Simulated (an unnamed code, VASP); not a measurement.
# SnTeS in two plane-wave programs, part 2 of 2

Aim: how closely do two programs agree when they are given the same cell, functional and k mesh? The cell is taken from a series of runs on this material, whose earlier steps may have relaxed, scaled, displaced or heated it; both programs get it as it stands.

VASP 6.6.1 and the unnamed code.

So far: Set-up; the unnamed code: zone-centre phonons, LDA.

**3. VASP: zone-centre phonons, LDA**

Level of this step: LDA; plane waves and PAW (Sn_d, S, Te) (VASP).

The same cell, functional (in two slightly different forms), mesh and smearing now go to VASP, with its own data sets.

Lines of VASP's logs that name or quote its potential files are left out.

INCAR reads:

```
SYSTEM = SnTeS
PREC = Accurate
ENCUT = 500
EDIFF = 1E-08
NELM = 120
ISMEAR = 1
SIGMA = 0.2
LREAL = .FALSE.
ALGO = Normal
GGA = PW92
NBANDS = 19
LORBIT = 11
LWAVE = .FALSE.
LCHARG = .FALSE.
ISIF = 2
IBRION = 8
LASPH = .TRUE.
GGA_COMPAT = .FALSE.
NELMDL = -8
```

POSCAR reads:

```
SnTeS
1.0
    3.7876480571      0.0000000000      0.0000000000
   -1.8938240286      3.2801994381      0.0000000000
    0.0000000000      0.0000000000     30.0000000000
Sn S Te
1 1 1
Direct
    0.0000000000      0.0000000000      0.3375998816
    0.3333333333      0.6666666667      0.3845148346
    0.6666666667      0.3333333333      0.2745519505
```

KPOINTS reads:

```
Automatic mesh
0
Gamma
12 12 1
0 0 0
```

The projector-augmented-wave data sets are Sn_d, S and Te (LDA family, release 64).

Started as:

```bash
> export OMP_NUM_THREADS=3
> mpirun -np 1 vasp_std
```

Numbers of over 12 decimals in the logs are rounded to 6 here.

Log:

```text
[banner, memory and clock lines left out]
running    1 mpi-ranks, on    1 nodes
 distrk:  each k-point on    1 cores,    1 groups
 distr:  one band on    1 cores,    1 groups
 Offloading initialized ...    1 GPUs detected
 POSCAR found type information on POSCAR SnS Te
 POSCAR found :  3 types and       3 ions
|                                                                             |
|               ----> ADVICE to this user running VASP <----                  |
|                                                                             |
|     You enforced a specific xc type in the INCAR file but a different       |
|     [... a line on the potential file left out ...]
|     I HOPE YOU KNOW WHAT YOU ARE DOING!                                     |
|                                                                             |

 LDA part: xc-table for (Slater(with rela. corr.)+PW92), standard interpolation
 POSCAR, INCAR and KPOINTS ok, starting setup
 FFT: planning ... GRIDC
 FFT: planning ... GRID_SOFT
 FFT: planning ... GRID
 WAVECAR not read
 entering main loop
       N       E                     dE             d eps       ncg     rms          rms(c)
DAV:   1     0.169285679703E+03    0.16929E+03   -0.10283E+04   874   0.993E+02
DAV:   2     0.560434778949E+01   -0.16368E+03   -0.15977E+03   957   0.217E+02
DAV:   3    -0.130590831250E+02   -0.18663E+02   -0.18561E+02   967   0.859E+01
DAV:   4    -0.135950216507E+02   -0.53594E+00   -0.53458E+00  1058   0.169E+01
DAV:   5    -0.136051498184E+02   -0.10128E-01   -0.10127E-01  1079   0.217E+00
DAV:   6    -0.136052687040E+02   -0.11889E-03   -0.11888E-03  1067   0.217E-01
DAV:   7    -0.136052735209E+02   -0.48169E-05   -0.48167E-05  1111   0.382E-02
DAV:   8    -0.136052736037E+02   -0.82831E-07   -0.82964E-07  1075   0.505E-03    0.804E+00
DAV:   9    -0.133030200308E+02    0.30225E+00   -0.10615E+00  1041   0.766E+00    0.511E+00
DAV:  10    -0.132880252843E+02    0.14995E-01   -0.56552E-01   852   0.421E+00    0.148E+00
DAV:  11    -0.132690279406E+02    0.18997E-01   -0.17916E-01   841   0.212E+00    0.432E-01
DAV:  12    -0.132673764881E+02    0.16515E-02   -0.94431E-03   886   0.765E-01    0.372E-01
DAV:  13    -0.132673920415E+02   -0.15553E-04   -0.32636E-03   938   0.271E-01    0.195E-01
DAV:  14    -0.132673273328E+02    0.64709E-04   -0.21634E-03   902   0.219E-01    0.103E-01
[...]
DAV:  27    -0.132677223276E+02   -0.42008E-06   -0.18031E-08   810   0.723E-04    0.557E-04
DAV:  28    -0.132677229448E+02   -0.61718E-06   -0.73730E-09   701   0.304E-04    0.296E-04
DAV:  29    -0.132677231218E+02   -0.17698E-06   -0.80888E-10   808   0.121E-04    0.156E-04
DAV:  30    -0.132677233035E+02   -0.18170E-06   -0.14249E-09   637   0.110E-04    0.793E-05
DAV:  31    -0.132677233817E+02   -0.78235E-07   -0.55710E-10   785   0.745E-05    0.893E-05
DAV:  32    -0.132677234084E+02   -0.26743E-07   -0.13614E-10   744   0.444E-05    0.355E-05
DAV:  33    -0.132677234216E+02   -0.13131E-07   -0.61039E-11   691   0.345E-05    0.128E-05
DAV:  34    -0.132677234251E+02   -0.35361E-08   -0.46413E-12   673   0.160E-05
   1 F= -.13267723E+02 E0= -.13267233E+02  d E =-.147061E-02
 Linear response reoptimize wavefunctions to high precision
DAV:   1    -0.132677234273E+02   -0.22337E-08   -0.54618E-13   658   0.109E-05
DAV:   2    -0.132677234273E+02    0.00000E+00    0.15926E-12   563   0.446E-06
 Linear response DOF=            6
 Linear response progress:
  Degree of freedom:   1/  6
       N       E                     dE             d eps       ncg     rms          rms(c)
RMM:   1    -0.210850127548E+00   -0.21085E+00    0.80864E-01  3323   0.136E+01
RMM:   2    -0.216593232193E+00   -0.57431E-02   -0.14925E-02  5101   0.951E-01    0.884E-02
RMM:   3    -0.216600638283E+00   -0.74061E-05   -0.12509E-03  5580   0.248E-01    0.479E-02
RMM:   4    -0.216427004193E+00    0.17363E-03   -0.11283E-04  5752   0.781E-02    0.173E-02
RMM:   5    -0.216381889999E+00    0.45114E-04   -0.16159E-05  5945   0.288E-02    0.501E-03
RMM:   6    -0.216389911949E+00   -0.80220E-05   -0.20377E-06  6263   0.110E-02    0.231E-03
RMM:   7    -0.216394728081E+00   -0.48161E-05   -0.20717E-07  6263   0.437E-03    0.107E-03
RMM:   8    -0.216397004908E+00   -0.22768E-05   -0.52683E-09  6046   0.198E-03    0.152E-04
RMM:   9    -0.216396609532E+00    0.39538E-06   -0.50968E-08  6401   0.882E-04    0.642E-05
RMM:  10    -0.216396597370E+00    0.12162E-07    0.26887E-08  6085   0.427E-04    0.293E-05
RMM:  11    -0.216396451772E+00    0.14560E-06   -0.10204E-08  6491   0.215E-04    0.139E-05
RMM:  12    -0.216396404853E+00    0.46918E-07    0.17412E-08  6255   0.110E-04    0.778E-06
RMM:  13    -0.216396409039E+00   -0.41859E-08    0.45424E-09  6346   0.605E-05    0.195E-06
 first order change of Fermi-energy  -0.26324E-04
 force on displaced ion       1 direction 1 :  -4.116  -0.000  -0.000
 Linear response progress:
  Degree of freedom:   2/  6
       N       E                     dE             d eps       ncg     rms          rms(c)
RMM:   1    -0.240660743638E+00   -0.24066E+00    0.78885E-01   863   0.136E+01
RMM:   2    -0.245637241997E+00   -0.49765E-02   -0.16618E-02  1326   0.928E-01    0.152E-01
RMM:   3    -0.244866840745E+00    0.77040E-03   -0.15009E-03  1470   0.268E-01    0.938E-02
[...]
first order change of Fermi-energy   0.12920E+01
 force on displaced ion       1 direction 3 :  -0.000  -0.000 -11.823
 Linear response progress:
  Degree of freedom:   3/  6
       N       E                     dE             d eps       ncg     rms          rms(c)
RMM:   1    -0.101862370416E+00   -0.10186E+00    0.31667E-02  6539   0.187E+00
RMM:   2    -0.100418779889E+00    0.14436E-02   -0.39872E-03  5128   0.388E-01    0.122E-01
RMM:   3    -0.100688769042E+00   -0.26999E-03   -0.35236E-04  5390   0.120E-01    0.543E-02
RMM:   4    -0.100941955478E+00   -0.25319E-03   -0.77574E-05  5538   0.511E-02    0.126E-02
RMM:   5    -0.100977269823E+00   -0.35314E-04   -0.65904E-06  5857   0.150E-02    0.595E-03
RMM:   6    -0.100962310815E+00    0.14959E-04   -0.73238E-07  5741   0.480E-03    0.243E-03
RMM:   7    -0.100970503451E+00   -0.81926E-05   -0.41219E-07  5747   0.185E-03    0.353E-04
RMM:   8    -0.100970040559E+00    0.46289E-06   -0.33543E-07  6273   0.557E-04    0.719E-05
RMM:   9    -0.100969711947E+00    0.32861E-06    0.75495E-07  6148   0.163E-04    0.323E-05
RMM:  10    -0.100969661379E+00    0.50568E-07   -0.23609E-07  5977   0.653E-05    0.171E-05
RMM:  11    -0.100969761777E+00   -0.10040E-06   -0.88544E-08  6198   0.273E-05    0.859E-06
RMM:  12    -0.100969761875E+00   -0.97981E-10    0.97291E-08  6009   0.121E-05    0.279E-06
 first order change of Fermi-energy   0.85778E-04
 force on displaced ion       2 direction 1 :  -3.068  -0.000  -0.000
 Linear response progress:
  Degree of freedom:   4/  6
       N       E                     dE             d eps       ncg     rms          rms(c)
RMM:   1    -0.138202092106E+00   -0.13820E+00    0.31529E-02  1660   0.194E+00
RMM:   2    -0.136023080903E+00    0.21790E-02   -0.38558E-03  1377   0.340E-01    0.142E-01
RMM:   3    -0.135767949143E+00    0.25513E-03   -0.38742E-04  1407   0.118E-01    0.739E-02
RMM:   4    -0.135768553403E+00   -0.60426E-06   -0.14099E-04  1309   0.629E-02    0.445E-02
RMM:   5    -0.135747866418E+00    0.20687E-04   -0.35727E-05  1442   0.341E-02    0.153E-02
RMM:   6    -0.135733971112E+00    0.13895E-04   -0.37041E-06  1460   0.117E-02    0.447E-03
RMM:   7    -0.135731253079E+00    0.27180E-05   -0.10535E-06  1374   0.522E-03    0.141E-03
RMM:   8    -0.135735579413E+00   -0.43263E-05   -0.16855E-07  1461   0.216E-03    0.784E-04
RMM:   9    -0.135736373142E+00   -0.79373E-06   -0.19975E-08  1389   0.712E-04    0.304E-04
RMM:  10    -0.135736556663E+00   -0.18352E-06   -0.32776E-08  1405   0.483E-04    0.201E-04
RMM:  11    -0.135736660405E+00   -0.10374E-06   -0.90425E-08  1499   0.180E-04    0.803E-05
RMM:  12    -0.135737700315E+00   -0.10399E-05   -0.75777E-08  1450   0.367E-04    0.117E-04
RMM:  13    -0.135737897464E+00   -0.19715E-06   -0.27199E-07  1407   0.125E-04    0.440E-05
RMM:  14    -0.135738059483E+00   -0.16202E-06   -0.54721E-08  1482   0.102E-04    0.126E-05
RMM:  15    -0.135738114059E+00   -0.54576E-07    0.18858E-07  1497   0.463E-05    0.129E-05
RMM:  16    -0.135738179989E+00   -0.65931E-07   -0.80252E-08  1469   0.394E-05    0.598E-06
RMM:  17    -0.135738197107E+00   -0.17118E-07    0.87541E-08  1488   0.192E-05    0.477E-06
RMM:  18    -0.135738185358E+00    0.11749E-07    0.43174E-09  1478   0.143E-05    0.138E-06
RMM:  19    -0.135738189384E+00   -0.40256E-08   -0.18156E-08  1474   0.701E-06    0.124E-06
 first order change of Fermi-energy  -0.61030E+00
 force on displaced ion       2 direction 3 :  -0.000  -0.000  -8.670
 Linear response progress:
  Degree of freedom:   5/  6
       N       E                     dE             d eps       ncg     rms          rms(c)
RMM:   1    -0.427677066941E-01   -0.42768E-01    0.18401E-02  6311   0.916E-01
RMM:   2    -0.423941675097E-01    0.37354E-03   -0.17960E-03  4933   0.245E-01    0.567E-02
RMM:   3    -0.424767641061E-01   -0.82597E-04   -0.14793E-04  5488   0.744E-02    0.365E-02
RMM:   4    -0.425505324380E-01   -0.73768E-04   -0.23528E-05  5621   0.319E-02    0.835E-03
RMM:   5    -0.425666833842E-01   -0.16151E-04   -0.13586E-06  6023   0.800E-03    0.288E-03
RMM:   6    -0.425665855784E-01    0.97806E-07   -0.18741E-07  5718   0.272E-03    0.411E-04
RMM:   7    -0.425659713099E-01    0.61427E-06   -0.61683E-08  6187   0.778E-04    0.197E-04
RMM:   8    -0.425661613032E-01   -0.18999E-06    0.38608E-08  5662   0.349E-04    0.260E-05
RMM:   9    -0.425661521433E-01    0.91599E-08    0.16750E-07  6357   0.118E-04    0.258E-05
RMM:  10    -0.425661253181E-01    0.26825E-07    0.34931E-09  5882   0.303E-05    0.132E-05
RMM:  11    -0.425661193084E-01    0.60097E-08   -0.61701E-09  6087   0.132E-05    0.334E-06
 first order change of Fermi-energy  -0.26954E-04
 force on displaced ion       3 direction 1 :  -1.997  -0.000   0.000
 Linear response progress:
  Degree of freedom:   6/  6
       N       E                     dE             d eps       ncg     rms          rms(c)
RMM:   1    -0.812913027201E-01   -0.81291E-01    0.38811E-02  1619   0.110E+00
RMM:   2    -0.804818684337E-01    0.80943E-03   -0.21646E-03  1366   0.239E-01    0.991E-02
RMM:   3    -0.803661582895E-01    0.11571E-03   -0.19660E-04  1354   0.785E-02    0.678E-02
RMM:   4    -0.804641875095E-01   -0.98029E-04   -0.59502E-05  1323   0.402E-02    0.298E-02
RMM:   5    -0.804131519949E-01    0.51036E-04   -0.12360E-05  1420   0.196E-02    0.111E-02
RMM:   6    -0.804132190395E-01   -0.67045E-07   -0.13505E-06  1333   0.733E-03    0.679E-03
RMM:   7    -0.804033921674E-01    0.98269E-05   -0.29381E-07  1412   0.314E-03    0.122E-03
RMM:   8    -0.804064939920E-01   -0.31018E-05   -0.55226E-08  1367   0.137E-03    0.573E-04
RMM:   9    -0.804077493273E-01   -0.12553E-05   -0.88220E-08  1485   0.626E-04    0.112E-04
RMM:  10    -0.804079280554E-01   -0.17873E-06   -0.14733E-07  1413   0.275E-04    0.769E-05
RMM:  11    -0.804084673927E-01   -0.53934E-06   -0.79789E-08  1336   0.347E-04    0.751E-05
RMM:  12    -0.804086603238E-01   -0.19293E-06   -0.18763E-07  1472   0.164E-04    0.372E-05
RMM:  13    -0.804089893141E-01   -0.32899E-06   -0.48655E-08  1461   0.129E-04    0.148E-05
RMM:  14    -0.804090435749E-01   -0.54261E-07   -0.95875E-09  1484   0.644E-05    0.111E-05
RMM:  15    -0.804090832812E-01   -0.39706E-07    0.47150E-08  1446   0.623E-05    0.920E-06
RMM:  16    -0.804090769871E-01    0.62940E-08   -0.38165E-09  1470   0.191E-05    0.327E-06
 first order change of Fermi-energy  -0.68181E+00
 force on displaced ion       3 direction 3 :  -0.000   0.000  -5.408
 Linear response finished
```

From OUTCAR (step 3):

```text
ion  position               nearest neighbor table
   1  0.000  0.000  0.338-   2 2.60   2 2.60   2 2.60   3 2.89   3 2.89   3 2.89
   2  0.333  0.667  0.385-   1 2.60   1 2.60   1 2.60
   3  0.667  0.333  0.275-   1 2.89   1 2.89   1 2.89

  LATTYP: Found a hexagonal cell.
 ALAT       =     3.7876480571
 C/A-ratio  =     7.9204824598

 Subroutine GETGRP returns: Found  6 space group operations
 (whereof  6 operations were pure point group operations)

The static configuration has the point symmetry C_3v.

 Found     19 irreducible k-points:

   k-points           NKPTS =     19   k-points in BZ     NKDIM =     19   number of bands    NBANDS=     19

   dimension x,y,z NGX =    28 NGY =   28 NGZ =  224
   dimension x,y,z NGXF=    56 NGYF=   56 NGZF=  448

   ENCUT  =  500.0 eV  36.75 Ry    6.06 a.u.   6.91  6.91 54.70*2*pi/ulx,y,z

   NELECT =      26.0000    total number of electrons

 k-points in reciprocal lattice and weights: Automatic mesh
   0.00000000  0.00000000  0.00000000       0.007
   0.08333333  0.00000000  0.00000000       0.042
   0.16666667  0.00000000  0.00000000       0.042
   0.25000000  0.00000000  0.00000000       0.042
   0.33333333  0.00000000  0.00000000       0.042
   0.41666667  0.00000000  0.00000000       0.042
   0.50000000  0.00000000  0.00000000       0.021
   0.08333333  0.08333333  0.00000000       0.042
   0.16666667  0.08333333  0.00000000       0.083
[...]
0.33333333  0.25000000  0.00000000       0.083
   0.33333333  0.33333333  0.00000000       0.014

 average (electrostatic) potential at core
       1-109.9717       2 -95.0027       3 -97.7769

  Total        0.0261924      0.0261924      0.0160533     -0.0000000      0.0000000      0.0000000
  in kB        0.1125888      0.1125888      0.0690057     -0.0000000      0.0000000      0.0000000
  external PRESSURE =       0.0980611 kB  Pullay stress =       0.0000000 kB

  energy-cutoff  :      500.00
  volume of cell :      372.73
      direct lattice vectors                 reciprocal lattice vectors
     3.787648057  0.000000000  0.000000000     0.264016082  0.152429756 -0.000000000
    -1.893824029  3.280199438  0.000000000     0.000000000  0.304859512  0.000000000
     0.000000000  0.000000000 30.000000000     0.000000000 -0.000000000  0.033333333

 POSITION                                       TOTAL-FORCE (eV/Angst)
 -----------------------------------------------------------------------------------
      0.00000      0.00000     10.12800        -0.000000      0.000000      0.001985
     -0.00000      2.18680     11.53545        -0.000000     -0.000000      0.009843
      1.89382      1.09340      8.23656         0.000000     -0.000000     -0.011828
 -----------------------------------------------------------------------------------
    total drift:                                0.000000      0.000000     -0.000278

 Eigenvectors and eigenvalues of the dynamical matrix
 ----------------------------------------------------

   1 f  =    9.036445 THz    56.777660 2PiTHz  301.423368 cm-1    37.371718 meV
             X         Y         Z           dx          dy          dz
      0.000000  0.000000 10.127996    -0.000000   -0.000000   -0.462390
     -0.000000  2.186800 11.535445    -0.000000   -0.000000    0.886676
      1.893824  1.093400  8.236559     0.000000    0.000000    0.001243

   2 f  =    5.350400 THz    33.617554 2PiTHz  178.470132 cm-1    22.127466 meV
             X         Y         Z           dx          dy          dz
      0.000000  0.000000 10.127996     0.160323   -0.423797   -0.000000
     -0.000000  2.186800 11.535445    -0.315403    0.833737    0.000000
      1.893824  1.093400  8.236559     0.003466   -0.009161   -0.000000

   3 f  =    5.350400 THz    33.617554 2PiTHz  178.470132 cm-1    22.127466 meV
             X         Y         Z           dx          dy          dz
      0.000000  0.000000 10.127996    -0.423797   -0.160323   -0.000000
     -0.000000  2.186800 11.535445     0.833737    0.315403    0.000000
      1.893824  1.093400  8.236559    -0.009161   -0.003466    0.000000

   4 f  =    4.373211 THz    27.477693 2PiTHz  145.874608 cm-1    18.086138 meV
             X         Y         Z           dx          dy          dz
      0.000000  0.000000 10.127996    -0.000000    0.000000    0.599910
     -0.000000  2.186800 11.535445    -0.000000    0.000000    0.313878
      1.893824  1.093400  8.236559     0.000000   -0.000000   -0.735927

   5 f  =    2.656249 THz    16.689706 2PiTHz   88.602936 cm-1    10.985359 meV
             X         Y         Z           dx          dy          dz
      0.000000  0.000000 10.127996     0.214661   -0.567440   -0.000000
     -0.000000  2.186800 11.535445     0.106253   -0.280871    0.000000
      1.893824  1.093400  8.236559    -0.260430    0.688426   -0.000000

   6 f  =    2.656249 THz    16.689706 2PiTHz   88.602936 cm-1    10.985359 meV
             X         Y         Z           dx          dy          dz
      0.000000  0.000000 10.127996    -0.567440   -0.214661    0.000000
     -0.000000  2.186800 11.535445    -0.280871   -0.106253   -0.000000
      1.893824  1.093400  8.236559     0.688426    0.260430    0.000000

   7 f/i=    0.000601 THz     0.003774 2PiTHz    0.020037 cm-1     0.002484 meV
             X         Y         Z           dx          dy          dz
      0.000000  0.000000 10.127996    -0.543530   -0.362215   -0.000000
     -0.000000  2.186800 11.535445    -0.282471   -0.188242   -0.000000
      1.893824  1.093400  8.236559    -0.563255   -0.375359   -0.000000

   8 f/i=    0.000601 THz     0.003774 2PiTHz    0.020037 cm-1     0.002484 meV
             X         Y         Z           dx          dy          dz
      0.000000  0.000000 10.127996    -0.362215    0.543530   -0.000000
     -0.000000  2.186800 11.535445    -0.188242    0.282471   -0.000000
      1.893824  1.093400  8.236559    -0.375359    0.563255   -0.000000

   9 f/i=    0.001591 THz     0.009999 2PiTHz    0.053085 cm-1     0.006582 meV
             X         Y         Z           dx          dy          dz
      0.000000  0.000000 10.127996    -0.000000    0.000000    0.652919
     -0.000000  2.186800 11.535445    -0.000000    0.000000    0.339539
      1.893824  1.093400  8.236559    -0.000000    0.000000    0.677060

 ELASTIC MODULI CONTR FROM IONIC RELAXATION (kBar)
 Direction    XX          YY          ZZ          XY          YZ          ZX
 --------------------------------------------------------------------------------
 XX         -61.4889    -40.8092    -93.6461      0.0000     14.7841     -0.0000
 YY         -40.8092    -61.4889    -93.6461      0.0000    -14.7841      0.0000
 ZZ         -93.6461    -93.6461   -180.9084      0.0000      0.0000     -0.0000
 XY           0.0000      0.0000      0.0000    -10.3398      0.0000     25.8844
 YZ          14.7841    -14.7841      0.0000      0.0000    -35.1177      0.0000
 ZX          -0.0000      0.0000     -0.0000     25.8844      0.0000    -89.0582
 --------------------------------------------------------------------------------
```

Energies printed during the response cycles are not total energies of the cell.

**4. Side by side**

Known differences besides the potentials themselves: the two LDA forms differ slightly; the unnamed code cuts the interaction across the vacuum, VASP repeats the sheet without a dipole correction; VASP's run holds the zone centre alone; the data sets hold 36 valence electrons in the unnamed code (on its PAW soft_1 files) and 26 in VASP; the cutoff is 420 eV in the unnamed code and 500 eV in VASP; VASP's log shows a relativistic correction to its local exchange, the unnamed code's none. Total energies have different zeros and are not compared.

Both answers:

| quantity | unnamed code | VASP | difference |
| --- | --- | --- | --- |
| optical mode 1 to 2 (cm⁻¹) | 87.8 | 88.6 | -0.95 % |
| optical mode 3 (cm⁻¹) | 144.6 | 145.9 | -0.89 % |
| optical mode 4 to 5 (cm⁻¹) | 179.4 | 178.5 | +0.53 % |
| optical mode 6 (cm⁻¹) | 300.7 | 301.4 | -0.24 % |

Modes are paired by rising frequency, not by their patterns, so a pair may set unlike modes beside each other; they are those without the splitting of longitudinal modes. Where the cell holds vacuum, a pressure given here is an average over it and none of the material.

**5. What came out**

* r.m.s. difference of the optical zone-centre modes, each program's sorted by frequency (zone-centre phonons, LDA): 0.95 cm⁻¹
* difference in optical mode 1 to 2 (zone-centre phonons, LDA): -1.0 %

The r.m.s. difference of the optical zone-centre modes, each program's sorted by frequency is 0.95 cm⁻¹ (zone-centre phonons, LDA). The data sets hold unlike numbers of valence electrons (36 in the unnamed code and 26 in VASP), so part of the differences may come from the potentials. Among the rows given in per cent, the largest difference of the zone-centre phonons, LDA pair is in optical mode 1 to 2, -1.0 %. How closely two codes agree says nothing of how well the functional describes the real material.

[Lines on the potential files, build, host, timing and source positions are cut from VASP's logs without a mark.]

[Logs are printed without paths, hosts, clocks, repeated set-up lines and the standing remarks that a program may print on its own settings, such as how far it seeks lower states.]

[Hosts, paths, dates, database ids (printed as entryN), source tags and the programs' standing remarks are cut or masked in the printed files.]

[VASP runs that did not converge can be left out without a line of their own.]
